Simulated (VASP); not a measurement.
Data:

```xyz
1
Lattice="0.0000 3.0995 3.0092 3.0092 0.0000 3.0092 3.0092 3.0995 0.0000" Properties=species:S:1:pos:R:3 pbc="T T T"
Sr     0.0000     0.0000     0.0000
```

Method: PBE GGA, VASP's PBE PAW potentials (set 64) (plane waves; VASP 6.6.1). Numerical set-up: 480 eV cut-off, 8×8×8 Γ-centred mesh, Gaussian smearing of 0.050 eV, potentials Sr_sv.

Problem. What does the run give for the energy per atom (σ→0), band gap (on the k-mesh) with the smallest direct gap where there is one?

Solution. 
The band gap (on the k-mesh) is none (metal, semimetal or under 0.01 eV) and the energy per atom (σ→0) is -1.640 eV/atom.

Only differences to runs with the same potentials and settings are physical.

The compound is Sr in the fcc structure. This cell was strained or had an atom moved on purpose.
